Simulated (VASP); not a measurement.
**A VASP 6.6.1 single-point calculation on SrZrO$_{3}$**

INCAR

```
ISIF = 2
NSW = 0
EDIFF = 1E-7
ISMEAR = 0
GGA = PS
PREC = Accurate
LCHARG = .FALSE.
LREAL = .FALSE.
SIGMA = 0.01
NBANDS = 28
NELM = 81
IBRION = -1
ENCUT = 500
LASPH = .TRUE.
LWAVE = .FALSE.
```

KPOINTS

```
KPOINTS created by Atomic Simulation Environment
0
Monkhorst-Pack
6 6 6
0 0 0
```

POSCAR

```
Sr Zr O
 1.0000000000000000
     4.1476675935041571    0.0000000000000000    0.0000000000000000
     0.0000000000000000    4.1476675935041571    0.0000000000000000
     0.0000000000000000    0.0000000000000000    4.1476675935041571
 Sr  Zr  O
   1   1   3
Cartesian
 -0.0000000000000000  0.0000000000000000  0.0000000000000000
  2.0738337967520790  2.0738337967520790  2.0738337967520790
  2.0738337967520790  2.0738337967520790  0.0000000000000000
  2.0738337967520790  0.0000000000000000  2.0738337967520790
  0.0000000000000000  2.0738337967520790  2.0738337967520790
```

The recommended PBE PAW datasets give the neutral cell 40 valence electrons.

Command

```
mpirun -np 1 vasp_std
```

OSZICAR

```
N       E                     dE             d eps       ncg     rms          rms(c)
DAV:   1     0.293833952498E+03    0.29383E+03   -0.22147E+04   560   0.139E+03
DAV:   2    -0.293560120261E+02   -0.32319E+03   -0.31341E+03   684   0.353E+02
DAV:   3    -0.493959461843E+02   -0.20040E+02   -0.19973E+02   896   0.802E+01
DAV:   4    -0.498648906744E+02   -0.46894E+00   -0.46835E+00   804   0.106E+01
DAV:   5    -0.498712703993E+02   -0.63797E-02   -0.63794E-02   804   0.106E+00    0.316E+01
DAV:   6    -0.432950162473E+02    0.65763E+01   -0.33324E+01   688   0.342E+01    0.163E+01
DAV:   7    -0.431843339412E+02    0.11068E+00   -0.23233E+00   764   0.842E+00    0.107E+01
DAV:   8    -0.431465361494E+02    0.37798E-01   -0.31318E-01   652   0.424E+00    0.107E+00
DAV:   9    -0.431393463204E+02    0.71898E-02   -0.67210E-02   824   0.147E+00    0.682E-01
DAV:  10    -0.431396735360E+02   -0.32722E-03   -0.10605E-02   808   0.749E-01    0.235E-01
DAV:  11    -0.431396246607E+02    0.48875E-04   -0.87513E-04   696   0.220E-01    0.540E-02
DAV:  12    -0.431396559110E+02   -0.31250E-04   -0.10538E-04   760   0.746E-02    0.322E-02
DAV:  13    -0.431396550035E+02    0.90746E-06   -0.83855E-06   784   0.214E-02    0.139E-02
DAV:  14    -0.431396545080E+02    0.49554E-06   -0.14617E-06   792   0.812E-03    0.594E-03
DAV:  15    -0.431396541773E+02    0.33068E-06   -0.34405E-07   744   0.383E-03    0.907E-04
DAV:  16    -0.431396541539E+02    0.23454E-07   -0.50791E-08   404   0.137E-03
   1 F= -.43139654E+02 E0= -.43139654E+02  d E =-.867931-129
```

From OUTCAR

```
k-points           NKPTS =     10   k-points in BZ     NKDIM =     10   number of bands    NBANDS=     28

   NELECT =      40.0000    total number of electrons

   dimension x,y,z NGX =    30 NGY =   30 NGZ =   30
   dimension x,y,z NGXF=    60 NGYF=   60 NGZF=   60

  energy-cutoff  :      500.00
  volume of cell :       71.35
      direct lattice vectors                 reciprocal lattice vectors
     4.147667594  0.000000000  0.000000000     0.241099359  0.000000000  0.000000000
     0.000000000  4.147667594  0.000000000     0.000000000  0.241099359  0.000000000
     0.000000000  0.000000000  4.147667594     0.000000000  0.000000000  0.241099359

 k-points in reciprocal lattice and weights: KPOINTS created by Atomic Simulation Env
   0.08333333  0.08333333  0.08333333       0.037
   0.25000000  0.08333333  0.08333333       0.111
   0.41666667  0.08333333  0.08333333       0.111
   0.25000000  0.25000000  0.08333333       0.111
   0.41666667  0.25000000  0.08333333       0.222
   0.41666667  0.41666667  0.08333333       0.111
   0.25000000  0.25000000  0.25000000       0.037
   0.41666667  0.25000000  0.25000000       0.111
   ...

 E-fermi :   3.7091

 k-point     1 :       0.0833    0.0833    0.0833
  band No.  band energies     occupation
      1     -43.1169      2.00000
      2     -29.7165      2.00000
      3     -21.3851      2.00000
      4     -21.3851      2.00000
      5     -21.3844      2.00000
      6     -12.8886      2.00000
      7     -12.4482      2.00000
      8     -12.4482      2.00000
      9     -11.6629      2.00000
     10     -11.6629      2.00000
     11     -11.5907      2.00000
     12       1.5298      2.00000
     13       1.7510      2.00000
     14       1.7510      2.00000
     15       2.3139      2.00000
     16       2.3139      2.00000
     17       2.6640      2.00000
     18       2.9939      2.00000
     19       3.0877      2.00000
     20       3.0877      2.00000
     21       7.1933      0.00000
     22       7.2234      0.00000
     23       7.2234      0.00000
     24       8.4706      0.00000
     25       8.7995      0.00000
     26       8.7995      0.00000
     27      11.6470      0.00000
     28      11.7367      0.00000

 k-point     2 :       0.2500    0.0833    0.0833
  band No.  band energies     occupation
      1     -43.1152      2.00000
      2     -29.7131      2.00000
      3     -21.5130      2.00000
      4     -21.3816      2.00000
      5     -21.3814      2.00000
      6     -12.9869      2.00000
      7     -12.4260      2.00000
      8     -12.1223      2.00000
      9     -11.6714      2.00000
     10     -11.5868      2.00000
     11     -11.3911      2.00000
     12       0.9382      2.00000
     13       1.3892      2.00000
     14       1.5401      2.00000
     15       1.8347      2.00000
     16       1.9174      2.00000
     17       2.3053      2.00000
     18       2.5662      2.00000
     19       2.9613      2.00000
     20       3.0125      2.00000
     21       7.3816      0.00000
     22       8.1377      0.00000
     23       8.1740      0.00000
     24       9.2763      0.00000
     25       9.4869      0.00000
     26       9.5625      0.00000
     27      11.3213      0.00000
     28      11.7247      0.00000

 ...

  Total       -0.7627233     -0.7627233     -0.7627233      0.0000000      0.0000000     -0.0000000
  in kB      -17.1263886    -17.1263886    -17.1263886      0.0000000      0.0000000     -0.0000000
  external PRESSURE =     -17.1263886 kB  Pullay stress =       0.0000000 kB

 POSITION                                       TOTAL-FORCE (eV/Angst)
 -----------------------------------------------------------------------------------
      0.00000      0.00000      0.00000         0.000000      0.000000      0.000000
      2.07383      2.07383      2.07383         0.000000      0.000000      0.000000
      2.07383      2.07383      0.00000         0.000000      0.000000      0.000000
      2.07383      0.00000      2.07383         0.000000      0.000000      0.000000
      0.00000      2.07383      2.07383         0.000000      0.000000      0.000000
 -----------------------------------------------------------------------------------
    total drift:                                0.000000      0.000000     -0.000000

  FREE ENERGIE OF THE ION-ELECTRON SYSTEM (eV)
  ---------------------------------------------------
  free  energy   TOTEN  =       -43.1396541539 eV

  energy  without entropy=      -43.1396541539  energy(sigma->0) =      -43.13965415
```

It converged. Results: gap between bands v and c on the k mesh 3.65 eV; least direct gap on the k mesh 4.11 eV; pressure -1.7 GPa. Band v is the last that the valence electrons fill when counted band by band, and c is the next.

The shifted mesh misses Γ, so a band edge there is missed.

On sound settings PBEsol gives a gap of 3.26 eV on its mesh and a pressure of -1.6 GPa for the intended cell.

The run took about 25 s on one core of a shared host (Intel Xeon Platinum 8488C) and held 0.18 GiB at most.
